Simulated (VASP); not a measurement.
Data:

```
CELL_PARAMETERS angstrom
      5.28020     0.00000     0.00017
      0.00000     5.18954     0.00000
     -0.20042     0.00000     7.58296
ATOMIC_POSITIONS crystal
  W  0.74640 0.26601 0.72015
  W  0.25360 0.73399 0.27985
  W  0.25360 0.76601 0.77985
  W  0.74640 0.23399 0.22015
  O  0.45936 0.03373 0.21674
  O  0.54064 0.96627 0.78326
  O  0.54064 0.53373 0.28326
  O  0.45936 0.46627 0.71674
  O  0.25163 0.68430 0.00815
  O  0.74837 0.31570 0.99185
  O  0.74837 0.18430 0.49185
  O  0.25163 0.81570 0.50815
  O  0.03301 0.03823 0.78338
  O  0.96699 0.96177 0.21662
  O  0.96699 0.53823 0.71662
  O  0.03301 0.46177 0.28338
```

These are LDA (Ceperley-Alder, Perdew-Zunger), VASP's LDA PAW potentials (set 64) (plane waves; VASP) values and carry that method's errors. Run with LREAL = Auto, 520 eV cut-off, Gaussian smearing of 0.050 eV, potentials W_sv O.

Unless said otherwise, spin-orbit coupling is left out, though it shifts the bands of the heavy elements here.

**Question.** Predict the band gap (along the path) with the smallest direct gap where there is one.

**Answer.** 
| Property | Result |
|---|---|
| band gap (along the path) | 1.58 eV |
| smallest direct gap (along the path) | 1.58 eV |

Total energies compare only between runs with the same potentials, cut-off and functional.

The structure comes from a computed database's WO3 entry (P2_1/c); how it stands against other phases isn't given here. It was relaxed first.
